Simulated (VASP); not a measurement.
# Antimonene and its bilayer, part 3 of 8

What are the lattice, gap and band positions of antimonene, and what does a second sheet change?

VASP 6.6.1, plane waves and PAW; the level of theory is named at each step.

So far. Step 2 (Relaxing the monolayer): The run ended after 6 ionic steps, 0.007 eV below its first step, once forces and stress met EDIFFG = -0.015. Step 3 (A second relaxation): The start already met the threshold, so nothing moved.

### 4. Potential and states of the slab

Level of this step: r2SCAN with rVV10; plane waves and PAW (Sb) (VASP).

A static run writes the electrostatic potential without exchange and correlation (LVHAR), which is flat in the vacuum and gives the level to count from. The dipole correction cancels the field that unlike faces would set up across the vacuum.

The input, INCAR:

```
SYSTEM = Sb
PREC = Normal
ENCUT = 350
EDIFF = 1E-06
NELM = 120
ISMEAR = 0
SIGMA = 0.03
LREAL = .FALSE.
ALGO = Normal
METAGGA = R2SCAN
LUSE_VDW = .TRUE.
IVDW_NL = 2
BPARAM = 11.95
CPARAM = 0.0093
LASPH = .TRUE.
NBANDS = 11
LORBIT = 11
LWAVE = .FALSE.
LCHARG = .TRUE.
IDIPOL = 3
LDIPOL = .TRUE.
DIPOL = 0.5 0.5 0.5
LVHAR = .TRUE.
LVACPOTAV = .TRUE.
NEDOS = 1500
LELF = .TRUE.
```

The input, POSCAR:

```
Sb
1.0
    4.0747230263      0.0000000000      0.0000000000
   -2.0373615131      3.5288136542      0.0000000000
    0.0000000000      0.0000000000     22.0000000000
Sb
2
Direct
    0.3333333333      0.6666666667      0.4628440589
    0.6666666667      0.3333333333      0.5371559411
```

The input, KPOINTS:

```
Automatic mesh
0
Gamma
9 9 1
0 0 0
```

The input, KPOINTS_OPT:

```
Line mode
14
Line-mode
Reciprocal
  0.00000000   0.00000000   0.00000000 GAMMA
  0.50000000   0.00000000   0.00000000 M

  0.50000000   0.00000000   0.00000000 M
  0.33333333   0.33333333   0.00000000 K

  0.33333333   0.33333333   0.00000000 K
  0.00000000   0.00000000   0.00000000 GAMMA
```

PAW data sets: Sb (PBE family, release 64).

Started as:

```console
$ mpirun -np 4 vasp_std
```

What it wrote:

```text
[banner, memory and clock lines left out]
running    4 mpi-ranks, on    1 nodes
 distrk:  each k-point on    4 cores,    1 groups
 distr:  one band on    1 cores,    4 groups

 POSCAR found type information on POSCAR Sb
 POSCAR found :  1 types and       2 ions
 [... a notice as in an earlier step ...]

 [... a notice as in an earlier step ...]

 LDA part: xc-table for (None), standard interpolation
|                                                                             |
|           W    W    AA    RRRRR   N    N  II  N    N   GGGG   !!!           |
|           W    W   A  A   R    R  NN   N  II  NN   N  G    G  !!!           |
|           W    W  A    A  R    R  N N  N  II  N N  N  G       !!!           |
|           W WW W  AAAAAA  RRRRR   N  N N  II  N  N N  G  GGG   !            |
|           WW  WW  A    A  R   R   N   NN  II  N   NN  G    G                |
|           W    W  A    A  R    R  N    N  II  N    N   GGGG   !!!           |
|                                                                             |
|     The number of bands has been changed from the values supplied in        |
|     The orbitals not found in the WAVECAR file will be initialized with     |
|     random numbers, which is usually adequate. For correlated               |
|     calculations, however, you should redo the groundstate calculation.     |
|     I found NBANDS = 11. Now, NBANDS = 12.                                  |
|                                                                             |

 POSCAR, INCAR and KPOINTS ok, starting setup
 FFT: planning ... GRIDC
 FFT: planning ... GRID_SOFT
 FFT: planning ... GRID
 WAVECAR not read
 entering main loop
       N       E                     dE             d eps       ncg     rms          rms(c)
Total rVV10 correction in eV:      0.5179288    18.5834244
DAV:   1     0.128487412495E+01    0.12849E+01   -0.20940E+03   288   0.370E+02
DAV:   2    -0.480650298196E+02   -0.49350E+02   -0.46254E+02   420   0.828E+01
DAV:   3    -0.518902641313E+02   -0.38252E+01   -0.38079E+01   384   0.280E+01
DAV:   4    -0.519595169671E+02   -0.69253E-01   -0.69239E-01   352   0.475E+00
DAV:   5    -0.519622387763E+02   -0.27218E-02   -0.27218E-02   368   0.108E+00    0.273E+00
Total rVV10 correction in eV:      0.5198932    18.5840302
DAV:   6    -0.506843023717E+02    0.12779E+01   -0.21510E-01   348   0.275E+00    0.199E+00
Total rVV10 correction in eV:      0.5287172    18.5850981
DAV:   7    -0.506906613831E+02   -0.63590E-02   -0.65853E-02   344   0.147E+00    0.602E-01
Total rVV10 correction in eV:      0.5265686    18.5847872
DAV:   8    -0.506910529736E+02   -0.39159E-03   -0.62352E-03   320   0.451E-01    0.111E-01
Total rVV10 correction in eV:      0.5278181    18.5848665
DAV:   9    -0.506919377213E+02   -0.88475E-03   -0.11856E-03   336   0.207E-01    0.310E-02
Total rVV10 correction in eV:      0.5281008    18.5848011
DAV:  10    -0.506921650421E+02   -0.22732E-03   -0.10589E-04   380   0.620E-02    0.211E-02
Total rVV10 correction in eV:      0.5291305    18.5844659
DAV:  11    -0.506929341403E+02   -0.76910E-03   -0.64954E-04   332   0.133E-01    0.141E-02
Total rVV10 correction in eV:      0.5291490    18.5844038
DAV:  12    -0.506929727758E+02   -0.38635E-04   -0.10581E-05   312   0.206E-02    0.115E-02
Total rVV10 correction in eV:      0.5295770    18.5838376
DAV:  13    -0.506934511416E+02   -0.47837E-03   -0.19113E-04   304   0.754E-02    0.115E-02
Total rVV10 correction in eV:      0.5296041    18.5838074
DAV:  14    -0.506934733144E+02   -0.22173E-04   -0.26216E-06   360   0.105E-02    0.401E-03
Total rVV10 correction in eV:      0.5296855    18.5835587
DAV:  15    -0.506936297383E+02   -0.15642E-03   -0.58338E-05   296   0.351E-02    0.132E-03
Total rVV10 correction in eV:      0.5297096    18.5834788
DAV:  16    -0.506936656252E+02   -0.35887E-04   -0.17323E-05   296   0.183E-02    0.540E-04
Total rVV10 correction in eV:      0.5297175    18.5834362
DAV:  17    -0.506936797079E+02   -0.14083E-04   -0.47800E-06   344   0.986E-03    0.254E-04
Total rVV10 correction in eV:      0.5297161    18.5834211
DAV:  18    -0.506936847465E+02   -0.50385E-05   -0.86826E-07   340   0.510E-03    0.333E-04
Total rVV10 correction in eV:      0.5297150    18.5834184
DAV:  19    -0.506936854794E+02   -0.73296E-06   -0.14939E-07   304   0.286E-03
|                                                                             |
|           W    W    AA    RRRRR   N    N  II  N    N   GGGG   !!!           |
|           W    W   A  A   R    R  NN   N  II  NN   N  G    G  !!!           |
|           W    W  A    A  R    R  N N  N  II  N N  N  G       !!!           |
|           W WW W  AAAAAA  RRRRR   N  N N  II  N  N N  G  GGG   !            |
|           WW  WW  A    A  R   R   N   NN  II  N   NN  G    G                |
|           W    W  A    A  R    R  N    N  II  N    N   GGGG   !!!           |
|                                                                             |
|     Did not find any points to average over, which means that no vacuum     |
|     field-free region was found. Please increase the size of  your cell     |
|     in the dimension of the dipole correction to obtain accurate            |
|     workfunction values.                                                    |
|                                                                             |

Total rVV10 correction in eV:      0.5297148    18.5834196
Total rVV10 correction in eV:      0.5297153    18.5834186
   1 F= -.50693685E+02 E0= -.50693685E+02  d E =-.158246E-11
 Start KPOINTS_OPT (optional k-point list driver)
k-point batch [1-12\42]
       N       E                     dE             ncg
DAV:   1    -0.314462780765E+03   -0.13815E+04      288
DAV:   2    -0.820298094751E+03   -0.50584E+03      476
DAV:   3    -0.862466926545E+03   -0.42169E+02      376
DAV:   4    -0.863232576469E+03   -0.76565E+00      344
DAV:   5    -0.863256495402E+03   -0.23919E-01      392
DAV:   6    -0.863257874111E+03   -0.13787E-02      400
DAV:   7    -0.863257898247E+03   -0.24136E-04      412
DAV:   8    -0.863257899440E+03   -0.11933E-05      328
DAV:   9    -0.863257899486E+03   -0.45574E-07      184
[...]
k-point batch [37-42\42]
       N       E                     dE             ncg
DAV:   1     0.986098188186E+03   -0.29748E+03      144
DAV:   2     0.752704830140E+03   -0.23339E+03      240
DAV:   3     0.731993398703E+03   -0.20711E+02      188
DAV:   4     0.731534341105E+03   -0.45906E+00      144
DAV:   5     0.731513620834E+03   -0.20720E-01      220
DAV:   6     0.731513204733E+03   -0.41610E-03      188
DAV:   7     0.731513184131E+03   -0.20602E-04      216
DAV:   8     0.731513183341E+03   -0.79004E-06      140
```

The job ended after 42 s (4 MPI ranks of Intel Xeon Platinum 8559C (Emerald Rapids), shared host; peak memory 0.78 GiB).

From OUTCAR (step 4):

```text
The static configuration has the point symmetry D_3d.

 Found     12 irreducible k-points:

   k-points           NKPTS =     12   k-points in BZ     NKDIM =     12   number of bands    NBANDS=     12

   NELECT =      10.0000    total number of electrons

 E-fermi :  -2.7295

 k-point     1 :       0.0000    0.0000    0.0000
  band No.  band energies     occupation
      1     -14.7896      2.00000
      2      -9.3443      2.00000
      3      -3.5377      2.00000
      4      -2.8616      2.00000
      5      -2.8616      2.00000
      6      -0.8317      0.00000
      7       0.1576      0.00000
      8       0.1576      0.00000
      9       1.9507      0.00000
     10       2.1435      0.00000
    ...

 k-point     2 :       0.1111    0.0000    0.0000
  band No.  band energies     occupation
      1     -14.6465      2.00000
      2      -9.3296      2.00000
      3      -4.0007      2.00000
      4      -3.4782      2.00000
      5      -3.1726      2.00000
      6      -0.4783      0.00000
      7       0.3894      0.00000
      8       0.4552      0.00000
      9       2.1298      0.00000
     10       2.2902      0.00000
    ...

  Total       -0.0071152     -0.0071152     -0.0316003     -0.0000000      0.0000000      0.0000000
  in kB       -0.0360367     -0.0360367     -0.1600485     -0.0000000      0.0000000      0.0000000
  external PRESSURE =      -0.0773740 kB  Pullay stress =       0.0000000 kB

 POSITION                                       TOTAL-FORCE (eV/Angst)
 -----------------------------------------------------------------------------------
     -0.00000      2.35254     10.18257         0.000000      0.000000      0.011179
      2.03736      1.17627     11.81743        -0.000000      0.000000     -0.011179
 -----------------------------------------------------------------------------------
    total drift:                                0.000000      0.000000      0.000000

  FREE ENERGIE OF THE ION-ELECTRON SYSTEM (eV)
  ---------------------------------------------------
  free  energy   TOTEN  =       -50.6936854794 eV

  energy  without entropy=      -50.6936854794  energy(sigma->0) =      -50.69368548

 vacuum level on the upper side and lower side of the slab         2.195         2.195

[... 9 parts as in an earlier step ...]

[... 5 further parts left out ...]
```

Numbers from this step:

| Item | Value |
| --- | --- |
| Fermi energy | -2.729 eV |
| least gap on mesh and path | 1.466 eV |
| least direct gap on mesh and path | 2.030 eV |
| vacuum levels | 2.195, 2.195 eV |
| ionisation potentials of the upper and lower face | 5.057, 5.057 eV |
| electron affinities of the upper and lower face | 3.590, 3.590 eV |

Electronic bands along the path, in eV, zero at the valence-band top; v1 is the highest filled band, c1 the lowest empty one:

```
          point     v4     v3     v2     v1    c1    c2    c3    c4
              Γ  -6.48  -0.68   0.00   0.00  2.03  3.02  3.02  4.81
0.46 of the way  -6.57  -2.66  -0.94  -0.56  1.66  3.76  3.91  5.36
              M  -8.09  -3.12  -1.70  -1.56  1.87  2.67  3.86  5.49
0.46 of the way  -8.19  -3.28  -2.24  -1.55  2.30  3.12  3.58  5.85
              K  -8.84  -3.79  -1.91  -1.91  1.65  3.94  3.94  7.14
0.54 of the way  -6.67  -2.75  -1.76  -0.54  2.43  3.05  4.19  5.64
              Γ  -6.48  -0.68   0.00   0.00  2.03  3.02  3.02  4.81
```

The electronic bands as a text plot (rows in eV, shown from -8.0 to 5.0 only):

```
    4.7 |++++++                                             +++++
    4.2 |                             +++++++++++++++++++++
    3.7 |      ++++++++++++++++++++++++++ ++++             +
    3.1 |++++++       +++++                   ++   ++++++++ +++++
    2.6 |  ++++            ++++++++             ++++++++++++++
    2.0 |++    +++         ++++++  ++++     ++++              +++
    1.5 |         +++++++++            +++++
    0.9 |
    0.4 |
   -0.1 |******                                             *****
   -0.7 |***************                          ***************
   -1.2 |    **    ********                 ******     **  *
   -1.8 |      *        ********************         **  **
   -2.3 |       **               *******  ****     **  **
   -2.9 |         ***        *                *********
   -3.4 |            ******** ********      ****
   -3.9 |                             ******
   -4.5 |
   -5.0 |
   -5.6 |
   -6.1 |
   -6.6 |*************                             **************
   -7.2 |             **                          *
   -7.7 |               *****                 ****
         Γ                   M           K                      Γ
```

Zero at the Fermi level. Table of planar average of the electrostatic potential by height:

height (Å), planar average of the electrostatic potential (eV) and a bar from the least value:
```
        0        4.9 ##############################
        1        4.9 ##############################
        2        4.9 ##############################
        3        4.9 ##############################
        4        4.9 ##############################
        5        4.9 ##############################
        6        4.9 ##############################
        7        4.9 ##############################
        8        4.8 ##############################
        9        2.9 ##########################
       10      -11.4 
       11       -5.8 ##########
       12      -11.4 
       13        2.9 ##########################
       14        4.8 ##############################
       15        4.9 ##############################
       16        4.9 ##############################
       17        4.9 ##############################
       18        4.9 ##############################
       19        4.9 ##############################
       20        4.9 ##############################
       21        4.9 ##############################
```

ELF in the ca plane at fractional y = 0.333, with atoms of Sb within 0.2 Å of it. It is the smooth field of the valence electrons, not physical close to the nuclei.

Values, 6 rows by 16 columns, each cell a mean:
```
0.00 0.00 0.00 0.00 0.00 0.00 0.00 0.06 0.24 0.47 0.71 0.83 0.84 0.45 0.05 0.01
0.00 0.00 0.00 0.00 0.00 0.00 0.00 0.01 0.04 0.29 0.62 0.78 0.94 0.69 0.15 0.05
0.00 0.00 0.00 0.00 0.00 0.00 0.00 0.01 0.06 0.32 0.66 0.81 0.93 0.66 0.13 0.02
0.00 0.00 0.00 0.00 0.00 0.00 0.01 0.13 0.40 0.55 0.70 0.76 0.71 0.30 0.03 0.00
0.00 0.00 0.00 0.00 0.01 0.00 0.04 0.38 0.75 0.70 0.49 0.24 0.11 0.02 0.00 0.00
0.00 0.00 0.01 0.00 0.00 0.00 0.03 0.32 0.70 0.68 0.55 0.39 0.24 0.05 0.00 0.00
```
Columns run along c (16.0 Å, from fractional 0.04 to 0.76 of the cell), rows up along a (4.1 Å). Atoms in or near the plane, at fractional coordinates: Sb at (0.54, 0.67).

Valence density in the ca plane at fractional y = 0.333, with atoms of Sb within 0.2 Å of it. It is the smooth field of the valence electrons, not physical close to the nuclei.

Ten even steps from '0' (-0.27 e/Å³) to '9' (0.39 e/Å³), each cell a mean:
```
44444444444444444444444456678888754444444444
44444444444444444444444445679989975444444444
44444444444444444444444445678635986444444444
44444444444444444444444445678403996444444444
44444444444444444444444445678646986444444444
44444444444444444444444455679999975444444444
44444444444444444444444456678887654444444444
44444444444444444444444566777665544444444444
44444444444444444444444567776555444444444444
44444444444444444444444567776655444444444444
44444444444444444444444566777666544444444444
```
Columns run along c (16.0 Å, from fractional 0.04 to 0.76 of the cell), rows up along a (4.1 Å). Atoms in or near the plane, at fractional coordinates: Sb at (0.54, 0.67).

The vacuum level lies 5.06 eV above the highest filled level at the upper face; both faces agree, as the slab has next to no dipole.

The program found no field-free point at its default tolerance, but its printed level agrees with the flat part of the planar average.

(Part 3 of 8 ends here.)

[Lines on the potential files, build, host, timing and source positions are cut from VASP's logs without a mark.]

[Logs are printed without paths, hosts, clocks, repeated set-up lines and the standing remarks that a program may print on its own settings, such as how far it seeks lower states.]

[Hosts, paths, dates, database ids (printed as entryN), source tags and the programs' standing remarks are cut or masked in the printed files.]

[Runs that stopped without an error message from VASP are left out.]

[In band tables of VASP the shares of atoms and orbitals are scaled to a sum of 1 inside the atoms' spheres.]
